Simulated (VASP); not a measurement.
# TiAu: structure and properties in VASP, part 4 of 5

Wanted: the relaxed cell of TiAu and its properties. The start is a computed cell from the Materials Project.

VASP 6.6.1; PBEsol with D3(BJ); plane waves and PAW (Ti_sv, Au).

Still holding for the runs below: The k-mesh is coarse for a metal.

So far. Step 6 (Density of states (PBEsol + D3(BJ))): The finer mesh and the other smearing move the Fermi level by -0.00 eV from the 6×9×6 run, a small shift, which tests the Fermi level alone. Of the states within 0.3 eV of the Fermi level, the largest shares in the PAW spheres are Ti d 63 % and Au d 10 %. The rest lies in smaller channels or between the spheres. Step 7 (Core-level energies (PBEsol + D3(BJ))): Atoms of one element give levels within 0.1 eV of each other.

## 8. Volume scan with PBEsol + D3(BJ)

An equation of state needs energies on both sides of the minimum, all on one mesh and cutoff.

Contents of INCAR:

```
SYSTEM = TiAu
PREC = Accurate
ENCUT = 400
EDIFF = 1E-06
NELM = 100
ISMEAR = 1
SIGMA = 0.2
LREAL = .FALSE.
ALGO = Normal
GGA = PS
IVDW = 12
NBANDS = 29
LORBIT = 11
LWAVE = .FALSE.
LCHARG = .FALSE.
KPAR = 4
ISIF = 2
```

Contents of POSCAR:

```
TiAu
1.0
    4.4607918209      0.0000000000      0.0000000000
    0.0000000000      2.7516170737      0.0000000000
    0.0000000000      0.0000000000      4.7642171388
Ti Au
2 2
Direct
    0.2500000000      0.0000000000      0.8166752463
    0.7500000000      0.0000000000      0.1833247537
    0.2500000000      0.5000000000      0.3211522654
    0.7500000000      0.5000000000      0.6788477346
```

Contents of KPOINTS:

```
Automatic mesh
0
Gamma
6 9 6
0 0 0
```

The projector-augmented-wave data sets are Ti_sv and Au (PBE family, release 64).

Launch:

```console
$ mpirun -np 4 vasp_std
```

Log:

```text
[... set-up lines as in an earlier step ...]
 entering main loop
       N       E                     dE             d eps       ncg     rms          rms(c)
DAV:   1     0.471274362002E+03    0.47127E+03   -0.20008E+04  4648   0.160E+03
DAV:   2     0.213296163327E+02   -0.44994E+03   -0.43286E+03  4840   0.469E+02
DAV:   3    -0.264777277043E+02   -0.47807E+02   -0.46317E+02  7835   0.135E+02
DAV:   4    -0.293545304392E+02   -0.28768E+01   -0.28332E+01  5989   0.301E+01
DAV:   5    -0.294941204335E+02   -0.13959E+00   -0.13952E+00  6466   0.565E+00    0.208E+01
DAV:   6    -0.261283375735E+02    0.33658E+01   -0.10598E+01  4763   0.258E+01    0.961E+00
DAV:   7    -0.259973481370E+02    0.13099E+00   -0.32429E+00  7047   0.130E+01    0.358E+00
DAV:   8    -0.258515847094E+02    0.14576E+00   -0.95372E-01  6111   0.739E+00    0.329E+00
DAV:   9    -0.258427391664E+02    0.88455E-02   -0.80949E-02  5329   0.279E+00    0.723E-01
DAV:  10    -0.258376631829E+02    0.50760E-02   -0.17808E-02  5911   0.132E+00    0.750E-02
DAV:  11    -0.258378355594E+02   -0.17238E-03   -0.15084E-03  7219   0.232E-01    0.664E-02
DAV:  12    -0.258378293036E+02    0.62558E-05   -0.92198E-05  5717   0.765E-02    0.385E-02
DAV:  13    -0.258378420251E+02   -0.12721E-04   -0.19220E-05  5487   0.394E-02    0.227E-02
DAV:  14    -0.258378380188E+02    0.40063E-05   -0.27359E-05  6289   0.399E-02    0.317E-03
DAV:  15    -0.258378382151E+02   -0.19632E-06   -0.51301E-07  3141   0.618E-03
   1 F= -.28725847E+02 E0= -.28724239E+02  d E =-.482260E-02
```

Wall time 10 s (4 MPI ranks of Intel Xeon 6975P-C (Granite Rapids), shared host); peak memory 0.81 GiB.

Parts of OUTCAR (step 8):

```text
   ENCUT  =  400.0 eV  29.40 Ry    5.42 a.u.   7.27  4.49  7.77*2*pi/ulx,y,z

   NELECT =      46.0000    total number of electrons

 E-fermi :  11.4417

 k-point     1 :       0.0000    0.0000    0.0000
  band No.  band energies     occupation
    ...
     20       8.0563      2.00000
     21       9.8365      2.00000
     22      10.7900      2.00004
     23      11.0097      2.00923
     24      11.2802      1.98387
     25      11.5284      0.33681
     26      13.3283     -0.00000
     27      13.9424     -0.00000
     28      14.0079     -0.00000
     29      14.2975     -0.00000

 Edisp (eV)   -2.88801

  Total       4.93085     4.47245     4.93187     0.00000     0.00000     0.00000
  in kB     135.09553   122.53618   135.12349     0.00000     0.00000     0.00000
  external pressure =      130.92 kB  Pullay stress =        0.00 kB

 POSITION                                       TOTAL-FORCE (eV/Angst)
 -----------------------------------------------------------------------------------
      1.11520      0.00000      3.89082         0.000000     -0.000000      0.178777
      3.34559      0.00000      0.87340        -0.000000     -0.000000     -0.178777
      1.11520      1.37581      1.53004         0.000000      0.000000     -0.020318
      3.34559      1.37581      3.23418        -0.000000     -0.000000      0.020318
 -----------------------------------------------------------------------------------
    total drift:                                0.000000     -0.000000      0.000000

  FREE ENERGIE OF THE ION-ELECTRON SYSTEM (eV)
  ---------------------------------------------------
  free  energy   TOTEN  =       -28.7258469065 eV

  energy  without entropy=      -28.7210243021  energy(sigma->0) =      -28.72423937

[... 5 parts as in an earlier step ...]

[... 11 further parts left out ...]
```

The scan keeps the cell's shape and the fractional positions fixed.

This step gave:

```yaml
scf_cycles: 15
free_energy_toten: -28.73 eV
energy_at_zero_smearing: -28.72 eV
fermi_energy: 11.44 eV
pressure: 13.09 GPa
```

Force by atom:

| atom | x (eV/Å) | y (eV/Å) | z (eV/Å) | size |
| --- | --- | --- | --- | --- |
| Ti1 | 0.000 | 0.000 | 0.179 | 0.179 |
| Ti2 | 0.000 | 0.000 | -0.179 | 0.179 |
| Au3 | 0.000 | 0.000 | -0.020 | 0.020 |
| Au4 | 0.000 | 0.000 | 0.020 | 0.020 |

The pressure here is 13.09 GPa.

## 9. Volume scan with PBEsol + D3(BJ) (run 2)

INCAR is that of step 8.

Contents of POSCAR:

```
TiAu
1.0
    4.4922068828      0.0000000000      0.0000000000
    0.0000000000      2.7709952972      0.0000000000
    0.0000000000      0.0000000000      4.7977690691
Ti Au
2 2
Direct
    0.2500000000      0.0000000000      0.8166752463
    0.7500000000      0.0000000000      0.1833247537
    0.2500000000      0.5000000000      0.3211522654
    0.7500000000      0.5000000000      0.6788477346
```

KPOINTS is that of step 8.

Launch:

```console
$ mpirun -np 4 vasp_std
```

Log:

```text
[... set-up lines as in an earlier step ...]
 entering main loop
       N       E                     dE             d eps       ncg     rms          rms(c)
DAV:   1     0.473723798703E+03    0.47372E+03   -0.19964E+04  4656   0.159E+03
DAV:   2     0.207956633854E+02   -0.45293E+03   -0.43573E+03  4850   0.470E+02
DAV:   3    -0.266776702555E+02   -0.47473E+02   -0.46070E+02  7736   0.135E+02
DAV:   4    -0.295388326041E+02   -0.28612E+01   -0.28304E+01  6066   0.302E+01
DAV:   5    -0.296789734622E+02   -0.14014E+00   -0.14009E+00  6497   0.561E+00    0.201E+01
DAV:   6    -0.262367048398E+02    0.34423E+01   -0.10573E+01  4927   0.262E+01    0.870E+00
DAV:   7    -0.260828433875E+02    0.15386E+00   -0.24211E+00  7004   0.109E+01    0.327E+00
DAV:   8    -0.259994799824E+02    0.83363E-01   -0.61764E-01  6159   0.609E+00    0.317E+00
DAV:   9    -0.259903815126E+02    0.90985E-02   -0.67161E-02  5332   0.254E+00    0.660E-01
DAV:  10    -0.259845840952E+02    0.57974E-02   -0.22022E-02  6436   0.139E+00    0.806E-02
DAV:  11    -0.259847379497E+02   -0.15385E-03   -0.12459E-03  7019   0.214E-01    0.586E-02
DAV:  12    -0.259847533729E+02   -0.15423E-04   -0.10441E-04  5905   0.762E-02    0.270E-02
DAV:  13    -0.259847640159E+02   -0.10643E-04   -0.29726E-05  5465   0.496E-02    0.954E-03
DAV:  14    -0.259847640237E+02   -0.77716E-08   -0.64719E-06  5645   0.182E-02
   1 F= -.28812041E+02 E0= -.28810628E+02  d E =-.423989E-02
```

Run time: 9.6 s. Hardware: 4 MPI ranks; peak memory 0.83 GiB; 36 s of CPU time.

Parts of OUTCAR (step 9):

```text
   ENCUT  =  400.0 eV  29.40 Ry    5.42 a.u.   7.33  4.52  7.82*2*pi/ulx,y,z

   NELECT =      46.0000    total number of electrons

 E-fermi :  11.1126

 k-point     1 :       0.0000    0.0000    0.0000
  band No.  band energies     occupation
    ...
     20       7.7812      2.00000
     21       9.5353      2.00000
     22      10.4717      2.00006
     23      10.6946      2.01183
     24      10.9531      1.97865
     25      11.1941      0.36966
     26      12.9532     -0.00000
     27      13.5452     -0.00000
     28      13.6071     -0.00000
     29      13.8898     -0.00000

 Edisp (eV)   -2.82728

  Total       3.13173     2.87508     3.13291     0.00000     0.00000     0.00000
  in kB      84.01574    77.13039    84.04734     0.00000     0.00000     0.00000
  external pressure =       81.73 kB  Pullay stress =        0.00 kB

 POSITION                                       TOTAL-FORCE (eV/Angst)
 -----------------------------------------------------------------------------------
      1.12305      0.00000      3.91822         0.000000      0.000000      0.108522
      3.36916      0.00000      0.87955         0.000000     -0.000000     -0.108522
      1.12305      1.38550      1.54081        -0.000000      0.000000     -0.012285
      3.36916      1.38550      3.25695        -0.000000      0.000000      0.012285
 -----------------------------------------------------------------------------------
    total drift:                                0.000000     -0.000000      0.000000

  FREE ENERGIE OF THE ION-ELECTRON SYSTEM (eV)
  ---------------------------------------------------
  free  energy   TOTEN  =       -28.8120408919 eV

  energy  without entropy=      -28.8078010034  energy(sigma->0) =      -28.81062760

[... 5 parts as in an earlier step ...]

[... 11 further parts left out ...]
```

Numbers from this step:

* SCF cycles: 14
* free energy (TOTEN): -28.81 eV
* energy at zero smearing: -28.81 eV
* Fermi energy: 11.11 eV
* pressure: 8.173 GPa

Force by atom:

| atom | x (eV/Å) | y (eV/Å) | z (eV/Å) | size |
| --- | --- | --- | --- | --- |
| Ti1 | 0.000 | 0.000 | 0.109 | 0.109 |
| Ti2 | 0.000 | 0.000 | -0.109 | 0.109 |
| Au3 | 0.000 | 0.000 | -0.012 | 0.012 |
| Au4 | 0.000 | 0.000 | 0.012 | 0.012 |

The pressure falls from 13.09 to 8.17 GPa.

The run ends at a pressure of 8.17 GPa, with forces up to 0.11 eV/Å.

## 10. Volume scan with PBEsol + D3(BJ) (run 3)

INCAR is that of step 9.

Contents of POSCAR:

```
TiAu
1.0
    4.5231885990      0.0000000000      0.0000000000
    0.0000000000      2.7901062135      0.0000000000
    0.0000000000      0.0000000000      4.8308581773
Ti Au
2 2
Direct
    0.2500000000      0.0000000000      0.8166752463
    0.7500000000      0.0000000000      0.1833247537
    0.2500000000      0.5000000000      0.3211522654
    0.7500000000      0.5000000000      0.6788477346
```

KPOINTS is that of step 9.

Launch:

```console
$ mpirun -np 4 vasp_std
```

Log:

```text
[... set-up lines as in an earlier step ...]
 entering main loop
       N       E                     dE             d eps       ncg     rms          rms(c)
DAV:   1     0.473642192183E+03    0.47364E+03   -0.20033E+04  4640   0.158E+03
DAV:   2     0.217609477559E+02   -0.45188E+03   -0.43476E+03  4850   0.468E+02
DAV:   3    -0.266590480037E+02   -0.48420E+02   -0.46898E+02  7763   0.135E+02
DAV:   4    -0.296815057511E+02   -0.30225E+01   -0.29962E+01  6082   0.307E+01
[...]
DAV:  12    -0.260932165813E+02   -0.44776E-04   -0.91989E-05  5948   0.639E-02    0.272E-02
DAV:  13    -0.260932194031E+02   -0.28218E-05   -0.33354E-05  5892   0.437E-02    0.538E-03
DAV:  14    -0.260932199888E+02   -0.58574E-06   -0.35881E-06  5190   0.142E-02
   1 F= -.28862205E+02 E0= -.28860924E+02  d E =-.384154E-02
```

Wall time 9.8 s (4 MPI ranks); peak memory 0.84 GiB; 36 s of CPU time.

OUTCAR, selected parts (step 10):

```text
 Edisp (eV)   -2.76898

  Total       1.48210     1.36668     1.48203     0.00000     0.00000    -0.00000
  in kB      38.94915    35.91593    38.94746     0.00000     0.00000    -0.00000
  external pressure =       37.94 kB  Pullay stress =        0.00 kB

 POSITION                                       TOTAL-FORCE (eV/Angst)
 -----------------------------------------------------------------------------------
      1.13080      0.00000      3.94524        -0.000000      0.000000      0.046941
      3.39239      0.00000      0.88562        -0.000000      0.000000     -0.046941
      1.13080      1.39505      1.55144         0.000000     -0.000000     -0.006975
      3.39239      1.39505      3.27942        -0.000000      0.000000      0.006975
 -----------------------------------------------------------------------------------
    total drift:                                0.000000     -0.000000      0.000000

  FREE ENERGIE OF THE ION-ELECTRON SYSTEM (eV)
  ---------------------------------------------------
  free  energy   TOTEN  =       -28.8622049516 eV

  energy  without entropy=      -28.8583634113  energy(sigma->0) =      -28.86092444

[... 1 part as in an earlier step ...]

[... 2 further parts left out ...]
[key lines of the parts left out:]
E-fermi :  10.7972
```

The pressure falls from 8.17 to 3.79 GPa.

The run ends at a pressure of 3.79 GPa, with forces up to 0.047 eV/Å.

## 11. Volume scan with PBEsol + D3(BJ) (run 4)

INCAR is that of step 10.

Contents of POSCAR:

```
TiAu
1.0
    4.5537516112      0.0000000000      0.0000000000
    0.0000000000      2.8089588544      0.0000000000
    0.0000000000      0.0000000000      4.8635001011
Ti Au
2 2
Direct
    0.2500000000      0.0000000000      0.8166752463
    0.7500000000      0.0000000000      0.1833247537
    0.2500000000      0.5000000000      0.3211522654
    0.7500000000      0.5000000000      0.6788477346
```

KPOINTS is that of step 10.

Launch:

```console
$ mpirun -np 4 vasp_std
```

Log:

```text
[... set-up lines as in an earlier step ...]
 entering main loop
       N       E                     dE             d eps       ncg     rms          rms(c)
[... 14 cycles as in an earlier step ...]
   1 F= -.28879856E+02 E0= -.28878639E+02  d E =-.365093E-02
```

Wall time 9.8 s (4 MPI ranks); peak memory 0.84 GiB.

Parts of OUTCAR (step 11):

```text
 Edisp (eV)   -2.71299

[... 6 parts as in an earlier step ...]

[... 1 further part left out ...]
[key lines of the parts left out:]
E-fermi :  10.4950
```

The pressure falls from 3.79 to -0.07 GPa, so it vanishes between these two volumes.

## 12. Volume scan with PBEsol + D3(BJ) (run 5)

INCAR is that of step 11.

Contents of POSCAR:

```
TiAu
1.0
    4.5839097855      0.0000000000      0.0000000000
    0.0000000000      2.8275617731      0.0000000000
    0.0000000000      0.0000000000      4.8957096497
Ti Au
2 2
Direct
    0.2500000000      0.0000000000      0.8166752463
    0.7500000000      0.0000000000      0.1833247537
    0.2500000000      0.5000000000      0.3211522654
    0.7500000000      0.5000000000      0.6788477346
```

KPOINTS is that of step 11.

Launch:

```console
$ mpirun -np 4 vasp_std
```

Log:

```text
[... set-up lines as in an earlier step ...]
 entering main loop
       N       E                     dE             d eps       ncg     rms          rms(c)
DAV:   1     0.470160827038E+03    0.47016E+03   -0.20036E+04  4648   0.157E+03
DAV:   2     0.209222696625E+02   -0.44924E+03   -0.43218E+03  4825   0.466E+02
DAV:   3    -0.268248354911E+02   -0.47747E+02   -0.46277E+02  7757   0.134E+02
DAV:   4    -0.298902011487E+02   -0.30654E+01   -0.30350E+01  6097   0.306E+01
[...]
DAV:  11    -0.262095109561E+02   -0.71525E-04   -0.28741E-04  6450   0.128E-01    0.352E-02
DAV:  12    -0.262095094687E+02    0.14874E-05   -0.31604E-05  6778   0.345E-02    0.116E-02
DAV:  13    -0.262095093995E+02    0.69160E-07   -0.27633E-06  4673   0.155E-02
   1 F= -.28868672E+02 E0= -.28867478E+02  d E =-.358348E-02
```

It took 9.4 s on 4 MPI ranks; peak memory 0.85 GiB; 35 s of CPU time.

OUTCAR, selected parts (step 12):

```text
 Edisp (eV)   -2.65916

  Total      -1.44439    -1.38277    -1.44526     0.00000     0.00000     0.00000
  in kB     -36.46961   -34.91374   -36.49152     0.00000     0.00000     0.00000
  external pressure =      -35.96 kB  Pullay stress =        0.00 kB

 POSITION                                       TOTAL-FORCE (eV/Angst)
 -----------------------------------------------------------------------------------
      1.14598      0.00000      3.99820         0.000000     -0.000000     -0.056544
      3.43793      0.00000      0.89750        -0.000000     -0.000000      0.056544
      1.14598      1.41378      1.57227        -0.000000      0.000000     -0.002727
      3.43793      1.41378      3.32344        -0.000000     -0.000000      0.002727
 -----------------------------------------------------------------------------------
    total drift:                                0.000000     -0.000000      0.000000

  FREE ENERGIE OF THE ION-ELECTRON SYSTEM (eV)
  ---------------------------------------------------
  free  energy   TOTEN  =       -28.8686724715 eV

  energy  without entropy=      -28.8650889943  energy(sigma->0) =      -28.86747798

[... 1 part as in an earlier step ...]

[... 2 further parts left out ...]
[key lines of the parts left out:]
E-fermi :  10.2047
```

The pressure falls from -0.07 to -3.60 GPa.

The run ends at a pressure of -3.60 GPa, with forces up to 0.057 eV/Å.

## 13. Volume scan with PBEsol + D3(BJ) (run 6)

INCAR is that of step 12.

Contents of POSCAR:

```
TiAu
1.0
    4.6136762675      0.0000000000      0.0000000000
    0.0000000000      2.8459230783      0.0000000000
    0.0000000000      0.0000000000      4.9275008629
Ti Au
2 2
Direct
    0.2500000000      0.0000000000      0.8166752463
    0.7500000000      0.0000000000      0.1833247537
    0.2500000000      0.5000000000      0.3211522654
    0.7500000000      0.5000000000      0.6788477346
```

KPOINTS is that of step 12.

Launch:

```console
$ mpirun -np 4 vasp_std
```

Log:

```text
[... set-up lines as in an earlier step ...]
 entering main loop
       N       E                     dE             d eps       ncg     rms          rms(c)
DAV:   1     0.466391810141E+03    0.46639E+03   -0.20039E+04  4640   0.156E+03
DAV:   2     0.201660562452E+02   -0.44623E+03   -0.42972E+03  4890   0.461E+02
DAV:   3    -0.270126954014E+02   -0.47179E+02   -0.45841E+02  7799   0.132E+02
DAV:   4    -0.299569444360E+02   -0.29442E+01   -0.29199E+01  6105   0.301E+01
[...]
DAV:  11    -0.262240989991E+02   -0.86901E-04   -0.53192E-04  6310   0.165E-01    0.468E-02
DAV:  12    -0.262240949804E+02    0.40187E-05   -0.68950E-05  6300   0.575E-02    0.232E-02
DAV:  13    -0.262240940529E+02    0.92753E-06   -0.40622E-06  5529   0.148E-02
   1 F= -.28831451E+02 E0= -.28830279E+02  d E =-.351458E-02
```

It took 9.8 s on 4 MPI ranks; peak memory 0.86 GiB.

Parts of OUTCAR (step 13):

```text
 Edisp (eV)   -2.60736

  Total      -2.71634    -2.59610    -2.71616     0.00000     0.00000    -0.00000
  in kB     -67.26639   -64.28868   -67.26194     0.00000     0.00000    -0.00000
  external pressure =      -66.27 kB  Pullay stress =        0.00 kB

 POSITION                                       TOTAL-FORCE (eV/Angst)
 -----------------------------------------------------------------------------------
      1.15342      0.00000      4.02417        -0.000000     -0.000000     -0.099259
      3.46026      0.00000      0.90333         0.000000     -0.000000      0.099259
      1.15342      1.42296      1.58248        -0.000000      0.000000     -0.002951
      3.46026      1.42296      3.34502         0.000000     -0.000000      0.002951
 -----------------------------------------------------------------------------------
    total drift:                                0.000000     -0.000000      0.000000

  FREE ENERGIE OF THE ION-ELECTRON SYSTEM (eV)
  ---------------------------------------------------
  free  energy   TOTEN  =       -28.8314505143 eV

  energy  without entropy=      -28.8279359344  energy(sigma->0) =      -28.83027899

[... 1 part as in an earlier step ...]

[... 2 further parts left out ...]
[key lines of the parts left out:]
E-fermi :   9.9246
```

The pressure falls from -3.60 to -6.63 GPa.

The run ends at a pressure of -6.63 GPa, with forces up to 0.099 eV/Å.

(Continued in part 5 of 5.)

[Lines on the potential files, build, host, timing and source positions are cut from VASP's logs without a mark.]

[Logs are printed without paths, hosts, clocks, repeated set-up lines and the standing remarks that a program may print on its own settings, such as how far it seeks lower states.]

[Hosts, paths, dates, database ids (printed as entryN), source tags and the programs' standing remarks are cut or masked in the printed files.]

[A measured line is paired with the nearest computed mode of its activity, which favours agreement.]

[In band tables of VASP the shares of atoms and orbitals are scaled to a sum of 1 inside the atoms' spheres.]
